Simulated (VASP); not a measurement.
VASP runs on MnSe (space group Fm-3m) share one base input (PBEsol GGA, plane waves, VASP's PBE PAW potentials (set 64)) and change the settings named in each case.

**INCAR**
```
SYSTEM=MnSe
PREC=Accurate; ENCUT=300; LREAL=F
LASPH=T
EDIFF=1E-6; NELM=100; ALGO=Normal
LMAXMIX=4
ISMEAR=0; SIGMA=0.2
GGA=PS
ISPIN=2
ISIF=2
LWAVE=F; LCHARG=F; LORBIT=11
```

File POSCAR:
```
MnSe
1
    0.0000000000     2.7342900000     2.7342900000
    2.7342900000     0.0000000000     2.7342900000
    2.7342900000     2.7342900000     0.0000000000
Mn Se
1 1
Direct
  0.0000000000   0.0000000000   0.0000000000
  0.5000000000   0.5000000000   0.5000000000
```

### KPOINTS
```
Regular mesh
0
Gamma
10 10 10
```

POTCAR, in this order: Mn_pv Se (PBE.64 set). Program: vasp_std. The INCAR's line for the spin-polarised start is left out here.

| change | E(σ→0) (eV/atom) | pressure (GPa) | moment (μB) | −TS (eV) |
|---|---|---|---|---|
| base run | -6.9807 | -5.91 | 4.73 | -0.0159 |
| GGA removed, POTCAR Mn_pv Se (LDA.64 set) | -7.0231 | -10.18 | 4.56 | -0.0278 |
| KPOINTS 4×4×4 Γ-centred mesh | -6.9664 | -7.27 | 4.57 | -0.0306 |
| LDAU = .TRUE., LDAUJ = 0 0, LDAUL = 2 -1, LDAUTYPE = 2, LDAUU = 4.0 0 | -6.4127 | -0.31 | 5.00 | -0.0007 |
 Energies of different potentials or functionals have different zeros.  The run has a spin-polarised start. With one Mn atom per cell the order is ferromagnetic. Other spin orders were not tried in this run. At 300 eV the pressure can carry a Pulay error.

Left out are runs that ran out of time, are held back, or changed the cell or the kind of run, fixed moments of cells without a moment, rows past the twelfth, gaps on odd meshes, pressures of charged cells and columns that move by less than the noise.

The structure comes from a computed database's MnSe entry (Fm-3m); how it stands against other phases isn't given here. The cell was not relaxed at this level.
